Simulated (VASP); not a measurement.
# MgAl2C2: phonons from a supercell

How does the lattice of MgAl2C2 vibrate? The start is a cell from a database of measured crystal structures.

Main program and level: VASP 6.6.1; PBEsol; plane waves and PAW (Al, Mg, C).

### Step 1. The starting structure

Symmetry: P-3m1, No. 164, trigonal system. Conventional cell: a = 3.377 Å, b = 3.377 Å, c = 5.817 Å, α = 90.00°, β = 90.00°, γ = 120.00°. Nearest to Al lie 4 C at 2.06 to 2.08 Å. Nearest to Mg lie 6 C at 2.49 Å. Nearest to C lie 4 Al at 2.06 to 2.08 Å and 3 Mg at 2.49 Å. Farther neighbours are not listed.

### Step 2. Relax the host

The later steps need the crystal at this functional's own lattice; a raised cutoff keeps the stress reliable while the cell changes.

The input, INCAR:

```
SYSTEM = MgAl2C2
PREC = Accurate
ENCUT = 520
EDIFF = 1E-06
NELM = 120
ISMEAR = 0
SIGMA = 0.05
LREAL = .FALSE.
ALGO = Normal
GGA = PS
NBANDS = 14
LORBIT = 11
LWAVE = .FALSE.
LCHARG = .FALSE.
KPAR = 4
IBRION = 2
NSW = 40
ISIF = 3
EDIFFG = -0.02
POTIM = 0.4
```

The input, POSCAR:

```
MgAl2C2
1.0
    3.3770000000      0.0000000000      0.0000000000
   -1.6885000000      2.9245677886      0.0000000000
    0.0000000000      0.0000000000      5.8170000000
Al Mg C
2 1 2
Direct
    0.6666666667      0.3333333333      0.6227000000
    0.3333333333      0.6666666667      0.3773000000
    0.0000000000      0.0000000000      0.0000000000
    0.6666666667      0.3333333333      0.2654000000
    0.3333333333      0.6666666667      0.7346000000
```

The input, KPOINTS:

```
Automatic mesh
0
Gamma
6 6 4
0 0 0
```

Potentials, in the order of the species: Al, Mg and C (PBE family, release 64).

The run is started by

```
> mpirun -np 4 vasp_std
```

Output:

```text
[banner, memory and clock lines left out]
running    4 mpi-ranks, on    1 nodes
 distrk:  each k-point on    1 cores,    4 groups
 distr:  one band on    1 cores,    1 groups

 POSCAR found type information on POSCAR AlMgC
 POSCAR found :  3 types and       5 ions
|                                                                             |
|               ----> ADVICE to this user running VASP <----                  |
|                                                                             |
|     You enforced a specific xc type in the INCAR file but a different       |
|     [... a line on the potential file left out ...]
|     I HOPE YOU KNOW WHAT YOU ARE DOING!                                     |
|                                                                             |

 LDA part: xc-table for (Slater+PW92), standard interpolation
 POSCAR, INCAR and KPOINTS ok, starting setup
 FFT: planning ... GRIDC
 FFT: planning ... GRID_SOFT
 FFT: planning ... GRID
 WAVECAR not read
 entering main loop
       N       E                     dE             d eps       ncg     rms          rms(c)
DAV:   1     0.270935226478E+02    0.27094E+02   -0.68141E+03   696   0.974E+02
DAV:   2    -0.294728567774E+02   -0.56566E+02   -0.51035E+02   960   0.153E+02
DAV:   3    -0.329124730203E+02   -0.34396E+01   -0.34171E+01   894   0.368E+01
DAV:   4    -0.329550473822E+02   -0.42574E-01   -0.42559E-01   804   0.487E+00
DAV:   5    -0.329557352653E+02   -0.68788E-03   -0.68778E-03   864   0.623E-01    0.938E+00
DAV:   6    -0.292619076964E+02    0.36938E+01   -0.92263E+00   870   0.174E+01    0.311E+00
DAV:   7    -0.291577479389E+02    0.10416E+00   -0.10855E+00   834   0.600E+00    0.199E+00
DAV:   8    -0.291196491453E+02    0.38099E-01   -0.70923E-02   792   0.201E+00    0.451E-01
DAV:   9    -0.291155611010E+02    0.40880E-02   -0.17771E-02   840   0.862E-01    0.152E-01
DAV:  10    -0.291153277304E+02    0.23337E-03   -0.11702E-03   864   0.239E-01    0.682E-02
DAV:  11    -0.291153411157E+02   -0.13385E-04   -0.16009E-04   834   0.953E-02    0.377E-02
DAV:  12    -0.291153215732E+02    0.19542E-04   -0.10130E-04   876   0.585E-02    0.732E-03
DAV:  13    -0.291153208726E+02    0.70059E-06   -0.63126E-06   816   0.161E-02
   1 F= -.29115321E+02 E0= -.29115321E+02  d E =-.291153E+02
 curvature:   0.00 expect dE= 0.000E+00 dE for cont linesearch  0.000E+00
 trial: gam= 0.00000 g(F)=  0.775E+00 g(S)=  0.736E-02 ort = 0.000E+00 (trialstep = 0.100E+01)
 search vector abs. value=  0.783E+00
 bond charge predicted
       N       E                     dE             d eps       ncg     rms          rms(c)
DAV:   1    -0.295693690596E+02   -0.45405E+00   -0.62231E+00   708   0.205E+01    0.537E-01
DAV:   2    -0.295757354827E+02   -0.63664E-02   -0.14612E-01   846   0.272E+00    0.323E-01
DAV:   3    -0.295749203930E+02    0.81509E-03   -0.54151E-03   786   0.502E-01    0.175E-01
DAV:   4    -0.295749092463E+02    0.11147E-04   -0.38216E-04   852   0.133E-01    0.911E-02
DAV:   5    -0.295749083497E+02    0.89655E-06   -0.53295E-05   834   0.522E-02    0.115E-02
DAV:   6    -0.295749077693E+02    0.58046E-06   -0.45339E-06   828   0.151E-02
   2 F= -.29574908E+02 E0= -.29574908E+02  d E =-.459587E+00
[...]
3 F= -.29596264E+02 E0= -.29596264E+02  d E =-.480943E+00
[...]
4 F= -.29602550E+02 E0= -.29602550E+02  d E =-.628593E-02
[...]
5 F= -.29602599E+02 E0= -.29602599E+02  d E =-.633543E-02
[...]
6 F= -.29604395E+02 E0= -.29604395E+02  d E =-.179558E-02
[...]
7 F= -.29604758E+02 E0= -.29604758E+02  d E =-.215900E-02
 curvature:  -1.03 expect dE=-0.133E-03 dE for cont linesearch -0.171E-06
 trial: gam= 0.04656 g(F)=  0.324E-04 g(S)=  0.974E-04 ort = 0.220E-04 (trialstep = 0.118E+01)
 search vector abs. value=  0.138E-03
 bond charge predicted
       N       E                     dE             d eps       ncg     rms          rms(c)
DAV:   1    -0.296049153065E+02   -0.15706E-03   -0.32889E-03   744   0.420E-01    0.306E-02
DAV:   2    -0.296048764005E+02    0.38906E-04   -0.10952E-04   834   0.723E-02    0.165E-02
DAV:   3    -0.296048638074E+02    0.12593E-04   -0.22124E-05   868   0.297E-02    0.513E-03
DAV:   4    -0.296048629209E+02    0.88646E-06   -0.29006E-06   798   0.115E-02
   8 F= -.29604863E+02 E0= -.29604863E+02  d E =-.104859E-03
 trial-energy change:   -0.000105  1 .order   -0.000106   -0.000154   -0.000057
 step:   1.8650(harm=  1.8650)  dis= 0.00158  next Energy=   -29.604880 (dE=-0.122E-03)
 reached required accuracy - stopping structural energy minimisation
```

Elapsed: 40 s, on 4 MPI ranks of AMD EPYC 7R43, shared host; peak memory 0.68 GiB.

The logs omit lines about the potential files and the build; timing stands in the text.

Parts of OUTCAR (step 2):

```text
ion  position               nearest neighbor table
   1  0.667  0.333  0.623-   5 2.06   5 2.06   5 2.06   4 2.08   2 2.42   2 2.42   2 2.42   3 2.94
                             3 2.94   3 2.94
   2  0.333  0.667  0.377-   4 2.06   4 2.06   4 2.06   5 2.08   1 2.42   1 2.42   1 2.42   3 2.94
                             3 2.94   3 2.94
   3  0.000  0.000  0.000-   4 2.49   5 2.49   4 2.49   5 2.49   4 2.49   5 2.49   1 2.94   2 2.94
                             2 2.94   1 2.94   1 2.94   2 2.94
   4  0.667  0.333  0.265-   2 2.06   2 2.06   2 2.06   1 2.08   3 2.49   3 2.49   3 2.49
   5  0.333  0.667  0.735-   1 2.06   1 2.06   1 2.06   2 2.08   3 2.49   3 2.49   3 2.49

  LATTYP: Found a hexagonal cell.
 ALAT       =     3.3770000000
 C/A-ratio  =     1.7225347942

 Subroutine GETGRP returns: Found 12 space group operations
 (whereof 12 operations were pure point group operations)

The static configuration has the point symmetry D_3d.

 Found     24 irreducible k-points:

   k-points           NKPTS =     24   k-points in BZ     NKDIM =     24   number of bands    NBANDS=     14

   dimension x,y,z NGX =    28 NGY =   28 NGZ =   48
   dimension x,y,z NGXF=    56 NGYF=   56 NGZF=   96

   ENCUT  =  520.0 eV  38.22 Ry    6.18 a.u.   6.28  6.28 10.82*2*pi/ulx,y,z

   NELECT =      16.0000    total number of electrons

 k-points in reciprocal lattice and weights: Automatic mesh
   0.00000000  0.00000000  0.00000000       0.007
   0.16666667 -0.00000000  0.00000000       0.042
   0.33333333 -0.00000000  0.00000000       0.042
   0.50000000  0.00000000  0.00000000       0.021
   0.16666667  0.16666667  0.00000000       0.042
   0.33333333  0.16666667  0.00000000       0.083
   0.33333333  0.33333333  0.00000000       0.014
   0.00000000  0.00000000  0.25000000       0.014
   0.16666667 -0.00000000  0.25000000       0.042
[...]
0.33333333  0.16666667  0.50000000       0.083
   0.33333333  0.33333333  0.50000000       0.014

 average (electrostatic) potential at core
       1 -72.1554       2 -72.1554       3 -33.9409       4 -46.4666       5 -46.4666

 E-fermi :   6.9319

 k-point     1 :       0.0000    0.0000    0.0000
  band No.  band energies     occupation
    ...
      4       5.6218      2.00000
      5       5.6218      2.00000
      6       6.4970      2.00000
      7       6.5176      2.00000
      8       6.5176      2.00000
      9      10.0767      0.00000
     10      11.2316      0.00000
     11      13.3291      0.00000
     12      13.3291      0.00000
     13      13.5242      0.00000
    ...

 k-point     2 :       0.1667   -0.0000    0.0000
  band No.  band energies     occupation
    ...
      4       3.7749      2.00000
      5       5.0815      2.00000
      6       5.1142      2.00000
      7       6.3330      2.00000
      8       6.6984      2.00000
      9      10.9036      0.00000
     10      11.1078      0.00000
     11      12.5324      0.00000
     12      13.7483      0.00000
     13      13.8104      0.00000
    ...

 k-point     3 :       0.3333   -0.0000    0.0000
  band No.  band energies     occupation
    ...
      4       1.7751      2.00000
      5       2.8781      2.00000
      6       4.4047      2.00000
      7       5.8510      2.00000
      8       5.8922      2.00000
      9       9.3234      0.00000
     10      11.2452      0.00000
     11      11.7565      0.00000
     12      13.6545      0.00000
     13      13.6959      0.00000
    ...

  Total        0.0039510      0.0039510     -0.0443536     -0.0000000      0.0000000      0.0000000
  in kB        0.1111198      0.1111198     -1.2474064     -0.0000000      0.0000000      0.0000000
  external PRESSURE =      -0.3417223 kB  Pullay stress =       0.0000000 kB

  energy-cutoff  :      520.00
  volume of cell :       56.97
      direct lattice vectors                 reciprocal lattice vectors
     3.375951288  0.000000000  0.000000000     0.296212805  0.171018543 -0.000000000
    -1.687975644  2.923659577  0.000000000    -0.000000000  0.342037085 -0.000000000
     0.000000000  0.000000000  5.771762896    -0.000000000 -0.000000000  0.173257290

 POSITION                                       TOTAL-FORCE (eV/Angst)
 -----------------------------------------------------------------------------------
      1.68798      0.97455      3.75153         0.000000      0.000000      0.005964
     -0.00000      1.94911      2.02023        -0.000000     -0.000000     -0.005964
      0.00000      0.00000      0.00000         0.000000      0.000000      0.000000
      1.68798      0.97455      1.55447        -0.000000     -0.000000     -0.001688
     -0.00000      1.94911      4.21729         0.000000      0.000000      0.001688
 -----------------------------------------------------------------------------------
    total drift:                                0.000000     -0.000000     -0.000000

  FREE ENERGIE OF THE ION-ELECTRON SYSTEM (eV)
  ---------------------------------------------------
  free  energy   TOTEN  =       -29.6048629209 eV

  energy  without entropy=      -29.6048629209  energy(sigma->0) =      -29.60486292

 reached required accuracy - stopping structural energy minimisation

 total charge
# of ion       s       p       d       tot
------------------------------------------
    1        0.385   0.456   0.000   0.841
    2        0.385   0.456   0.000   0.841
    3        0.148   0.150   0.048   0.346
    4        0.830   1.569   0.000   2.400
    5        0.830   1.569   0.000   2.400
--------------------------------------------------
tot          2.578   4.201   0.048   6.826

[... 3 further parts left out ...]
```

CONTCAR:

```
MgAl2C2
   1.00000000000000
     3.3759512880266285    0.0000000000000000    0.0000000000000000
    -1.6879756440133142    2.9236595773897842    0.0000000000000000
     0.0000000000000000    0.0000000000000000    5.7717628955251072
  Al              Mg              C
     2     1     2
Direct
     0.6666666667000030    0.3333333332999970    0.6499798526003208
     0.3333333332999970    0.6666666667000030    0.3500201473996793
     0.0000000000000000    0.0000000000000000    0.0000000000000000
     0.6666666667000030    0.3333333332999970    0.2693240608150511
     0.3333333332999970    0.6666666667000030    0.7306759391849489
```

The gap is read on the k-mesh alone, so it is an upper bound where the band edges lie off the mesh. The PAW data sets were made with PBE, which is usual practice but a small mismatch for other functionals. The run keeps the 12 symmetry operations of its start, so it cannot find a distortion of lower symmetry.

The steps of the relaxation:

| step | energy less that of the first step (eV) | largest force (eV/Å) | pressure (GPa) | volume (Å³) |
| --- | --- | --- | --- | --- |
| 1 | 0.0000 | 3.0575 | 0.57 | 57.45 |
| 2 | -0.4596 | 0.6571 | -1.57 | 57.72 |
| 3 | -0.4809 | 0.1500 | -1.76 | 57.80 |
| 4 | -0.4872 | 0.1677 | 0.54 | 56.91 |
| 5 | -0.4873 | 0.1659 | 0.33 | 56.98 |
| 6 | -0.4891 | 0.0671 | 0.11 | 56.99 |
| 7 | -0.4894 | 0.0205 | -0.04 | 56.99 |
| 8 | -0.4895 | 0.0060 | -0.03 | 56.97 |

| conventional cell, symmetrised | before | after | change |
| --- | --- | --- | --- |
| a (Å) | 3.377 | 3.376 | -0.0 % |
| b (Å) | 3.377 | 3.376 | -0.0 % |
| c (Å) | 5.817 | 5.772 | -0.8 % |
| volume (Å³/atom) | 11.49 | 11.39 | -0.8 % |

The atoms that moved most (Å, as changes of fractional coordinates times the final cell):

| atom | dx | dy | dz | length |
| --- | --- | --- | --- | --- |
| Al2 | 0.000 | 0.000 | -0.157 | 0.157 |
| Al1 | 0.000 | 0.000 | 0.157 | 0.157 |
| C5 | 0.000 | 0.000 | -0.023 | 0.023 |
| C4 | 0.000 | 0.000 | 0.023 | 0.023 |

Final coordinates:

```
Al Mg C
1.0
     3.37595    0.00000    0.00000
    -1.68798    2.92366    0.00000
     0.00000    0.00000    5.77176
Al Mg C
2 1 2
Direct
  0.66667 0.33333 0.64998
  0.33333 0.66667 0.35002
  0.00000 0.00000 0.00000
  0.66667 0.33333 0.26932
  0.33333 0.66667 0.73068
```

A gap read on the k-mesh alone can miss the band edges.

Numbers from this step:

```
electronic cycles                               : 48
electrons                                       : 16
free energy (TOTEN)                             : -29.60 eV
Fermi energy                                    : 6.932 eV
pressure                                        : -0.03417 GPa
labelled metallic, from the levels on this mesh : no
gap on the k-mesh                               : 1.780 eV
least direct gap on the k-mesh                  : 2.975 eV
```

The run ended after 8 ionic steps, 0.490 eV below its first step, once forces and stress met EDIFFG = -0.02.

[end of part 1 of 5]

[Lines on the potential files, build, host, timing and source positions are cut from VASP's logs without a mark.]

[Logs are printed without paths, hosts, clocks, repeated set-up lines and the standing remarks that a program may print on its own settings, such as how far it seeks lower states.]

[Hosts, paths, dates, database ids (printed as entryN), source tags and the programs' standing remarks are cut or masked in the printed files.]

[Runs that stopped without an error message from VASP are left out.]
